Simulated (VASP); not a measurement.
These are PBE GGA, VASP's PBE PAW potentials (set 64) (plane waves; VASP) values and carry that method's errors.

The input files of a VASP run:

### POSCAR
```
Sb2Se3
1
   12.6488700000     0.0000000000     0.0000000000
    0.0000000000     4.0943960000     0.0000000000
    0.0000000000     0.0000000000    11.9853860000
Sb Se
8 12
Direct
  0.1403200000   0.7500000000   0.0380900000
  0.8596800000   0.2500000000   0.9619100000
  0.3596800000   0.2500000000   0.5380900000
  0.6403200000   0.7500000000   0.4619100000
  0.0338100000   0.2500000000   0.3295900000
  0.9661900000   0.7500000000   0.6704100000
  0.4661900000   0.7500000000   0.8295900000
  0.5338100000   0.2500000000   0.1704100000
  0.9483500000   0.7500000000   0.1275300000
  0.0516500000   0.2500000000   0.8724700000
  0.5516500000   0.2500000000   0.6275300000
  0.4483500000   0.7500000000   0.3724700000
  0.2053300000   0.2500000000   0.1921000000
  0.7946700000   0.7500000000   0.8079000000
  0.2946700000   0.7500000000   0.6921000000
  0.7053300000   0.2500000000   0.3079000000
  0.6273500000   0.7500000000   0.0541000000
  0.3726500000   0.2500000000   0.9459000000
  0.8726500000   0.2500000000   0.5541000000
  0.1273500000   0.7500000000   0.4459000000
```

**INCAR**
```
SYSTEM = Sb2Se3
PREC = Accurate
ENCUT = 300
EDIFF = 1E-6
NELM = 100
ALGO = Normal
LREAL = Auto
LASPH = .TRUE.
ISMEAR = 0
SIGMA = 0.01
GGA = PE
LMAXMIX = 4
LWAVE = .FALSE.
LCHARG = .FALSE.
ISIF = 2
```

File KPOINTS:
```
Automatic mesh
0
Gamma
1 3 1
0 0 0.5
```

POTCAR, in this order: Sb Se (PBE.64 set). Program: vasp_std.

The resulting files:

OUTCAR:
```
 ion  position               nearest neighbor table
   1  0.140  0.750  0.038-   9 2.65  13 2.88  13 2.88  10 3.06  10 3.06
   2  0.860  0.250  0.962-  10 2.65  14 2.88  14 2.88   9 3.06   9 3.06
   3  0.360  0.250  0.538-  11 2.65  15 2.88  15 2.88  12 3.06  12 3.06
   4  0.640  0.750  0.462-  12 2.65  16 2.88  16 2.88  11 3.06  11 3.06
   5  0.034  0.250  0.330-  13 2.72  20 2.74  20 2.74
   6  0.966  0.750  0.670-  14 2.72  19 2.74  19 2.74
   7  0.466  0.750  0.830-  15 2.72  18 2.74  18 2.74
   8  0.534  0.250  0.170-  16 2.72  17 2.74  17 2.74
   9  0.948  0.750  0.128-   1 2.65   2 3.06   2 3.06
  10  0.052  0.250  0.872-   2 2.65   1 3.06   1 3.06
  11  0.552  0.250  0.628-   3 2.65   4 3.06   4 3.06
  12  0.448  0.750  0.372-   4 2.65   3 3.06   3 3.06
  13  0.205  0.250  0.192-   5 2.72   1 2.88   1 2.88
  14  0.795  0.750  0.808-   6 2.72   2 2.88   2 2.88
  15  0.295  0.750  0.692-   7 2.72   3 2.88   3 2.88
  16  0.705  0.250  0.308-   8 2.72   4 2.88   4 2.88
  17  0.627  0.750  0.054-   8 2.74   8 2.74
  18  0.373  0.250  0.946-   7 2.74   7 2.74
  19  0.873  0.250  0.554-   6 2.74   6 2.74
  20  0.127  0.750  0.446-   5 2.74   5 2.74
  LATTYP: Found a simple orthorhombic cell.
 ALAT       =     4.0943960000
 B/A-ratio  =     2.9272659508
 C/A-ratio  =     3.0893128071
 Subroutine PRICEL returns:
 Original cell was already a primitive cell.
 Subroutine GETGRP returns: Found  8 space group operations
The static configuration has the point symmetry S_2 .
 The point group associated with its full space group is D_2h.
The dynamic configuration has the point symmetry S_2 .
 Subroutine INISYM returns: Found  8 space group operations
 Subroutine IBZKPT returns following result:
 Found      2 irreducible k-points:

 Following reciprocal coordinates:
            Coordinates               Weight
  0.000000  0.000000  0.500000      1.000000
  0.000000  0.333333  0.500000      2.000000
   k-points           NKPTS =      2   k-points in BZ     NKDIM =      2   number of bands    NBANDS=     67
...
```

OSZICAR:
```
       N       E                     dE             d eps       ncg     rms          rms(c)
DAV:   1     0.510293358338E+03    0.51029E+03   -0.30506E+04   268   0.878E+02
DAV:   2    -0.234948099127E+02   -0.53379E+03   -0.51563E+03   328   0.186E+02
DAV:   3    -0.811197325032E+02   -0.57625E+02   -0.56595E+02   328   0.648E+01
DAV:   4    -0.828723336631E+02   -0.17526E+01   -0.17410E+01   352   0.115E+01
DAV:   5    -0.829342556021E+02   -0.61922E-01   -0.61815E-01   344   0.188E+00    0.113E+01
DAV:   6    -0.802155080502E+02    0.27187E+01   -0.85245E+00   336   0.661E+00    0.758E+00
DAV:   7    -0.802345131625E+02   -0.19005E-01   -0.14177E+00   336   0.300E+00    0.279E+00
DAV:   8    -0.802335946024E+02    0.91856E-03   -0.92880E-02   352   0.945E-01    0.108E+00
DAV:   9    -0.802369356086E+02   -0.33410E-02   -0.16861E-02   368   0.471E-01    0.205E-01
DAV:  10    -0.802377155789E+02   -0.77997E-03   -0.29985E-03   312   0.183E-01    0.111E-01
DAV:  11    -0.802381531253E+02   -0.43755E-03   -0.73474E-04   360   0.758E-02    0.595E-02
DAV:  12    -0.802383594612E+02   -0.20634E-03   -0.21059E-04   336   0.500E-02    0.183E-02
DAV:  13    -0.802384189722E+02   -0.59511E-04   -0.84484E-05   312   0.306E-02    0.104E-02
DAV:  14    -0.802384256924E+02   -0.67202E-05   -0.12559E-05   328   0.103E-02    0.456E-03
DAV:  15    -0.802384278052E+02   -0.21128E-05   -0.36748E-06   272   0.655E-03    0.240E-03
DAV:  16    -0.802384284126E+02   -0.60742E-06   -0.74432E-07   200   0.263E-03
   1 F= -.80238428E+02 E0= -.80238428E+02  d E =-.944174E-15
```

**OUTCAR**
```
------------------------ aborting loop because EDIFF is reached ----------------------------------------
  FORCE on cell =-STRESS in cart. coord.  units (eV):
  Direction    XX          YY          ZZ          XY          YZ          ZX
  --------------------------------------------------------------------------------------
  Total       -7.5021448     -6.9040501    -11.4339934      0.0000000      0.0000000      0.0000000
  in kB      -19.3643278    -17.8205425    -29.5131061      0.0000000      0.0000000      0.0000000
  external PRESSURE =     -22.2326588 kB  Pullay stress =       0.0000000 kB
  volume of cell :      620.72
      direct lattice vectors                 reciprocal lattice vectors
    12.648870000  0.000000000  0.000000000     0.079058446  0.000000000  0.000000000
     0.000000000  4.094396000  0.000000000     0.000000000  0.244236268  0.000000000
     0.000000000  0.000000000 11.985386000     0.000000000  0.000000000  0.083434943
 POSITION                                       TOTAL-FORCE (eV/Angst)
 -----------------------------------------------------------------------------------
      1.77489      3.07080      0.45652        -0.279248     -0.000000      0.238052
     10.87398      1.02360     11.52886         0.279248      0.000000     -0.238052
      4.54955      1.02360      6.44922         0.279248     -0.000000      0.238052
      8.09932      3.07080      5.53617        -0.279248      0.000000     -0.238052
      0.42766      1.02360      3.95026         0.295350      0.000000     -0.023028
     12.22121      3.07080      8.03512        -0.295350      0.000000      0.023028
      5.89678      3.07080      9.94296        -0.295350      0.000000     -0.023028
      6.75209      1.02360      2.04243         0.295350      0.000000      0.023028
     11.99556      3.07080      1.52850         0.158315      0.000000     -0.131953
      0.65331      1.02360     10.45689        -0.158315     -0.000000      0.131953
      6.97775      1.02360      7.52119        -0.158315      0.000000     -0.131953
      5.67112      3.07080      4.46420         0.158315      0.000000      0.131953
      2.59719      1.02360      2.30239        -0.250566      0.000000     -0.243225
     10.05168      3.07080      9.68299         0.250566     -0.000000      0.243225
      3.72724      3.07080      8.29509         0.250566     -0.000000     -0.243225
      8.92163      1.02360      3.69030        -0.250566     -0.000000      0.243225
      7.93527      3.07080      0.64841        -0.275263      0.000000      0.166710
      4.71360      1.02360     11.33698         0.275263     -0.000000     -0.166710
     11.03804      1.02360      6.64110         0.275263      0.000000      0.166710
      1.61083      3.07080      5.34428        -0.275263      0.000000     -0.166710
 -----------------------------------------------------------------------------------
    total drift:                                0.000000      0.000000     -0.000000
  FREE ENERGIE OF THE ION-ELECTRON SYSTEM (eV)
  ---------------------------------------------------
  free  energy   TOTEN  =       -80.2384284126 eV

  energy  without entropy=      -80.2384284126  energy(sigma->0) =      -80.23842841
```
(Selected blocks of OUTCAR.)

The structure comes from a computed database's Sb2Se3 entry with its cell rescaled, so the forces and stress aren't those of the equilibrium structure; how it stands against other phases isn't given here. The cell was not relaxed at this level. The k-mesh is coarse (spacing up to 0.52 per Å, 2π included), so the numbers may not be converged in it. The run is one of a series of settings (KPOINTS 1×3×1 Γ-centred mesh shifted by (0, 0, 0.5) against the base run), some of them coarse on purpose.
